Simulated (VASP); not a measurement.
A cell of Pd (fcc) near equilibrium:

```
CELL_PARAMETERS angstrom
      0.00000     1.96907     1.96907
      1.96907     0.00000     1.96907
      1.96907     1.96907     0.00000
ATOMIC_POSITIONS crystal
  Pd 0.00000 0.00000 0.00000
```

Calculation: PBE GGA, VASP's PBE PAW potentials (set 64) (plane waves; VASP 6.6.1).

```csv
run,ΔE (meV/atom),σxx,σyy,σzz,"largest shear component, with its sign (GPa)",largest force (eV/Å)
as it is,0.0,0.54,0.54,0.54,0.00,0.000
after one change,0.3,-1.17,-1.17,-1.00,0.00,0.000
```
Stress is in GPa, positive when the cell is compressed.

Task: Which change was made?
(A) isotropic strain of +0.5 %
(B) uniaxial strain of -0.5 % along z
(C) biaxial strain of +0.5 % in the xy plane
(D) biaxial strain of +4.0 % in the yz plane

Result: C, biaxial strain of +0.5 % in the xy plane

The compound is Pd in the fcc structure.
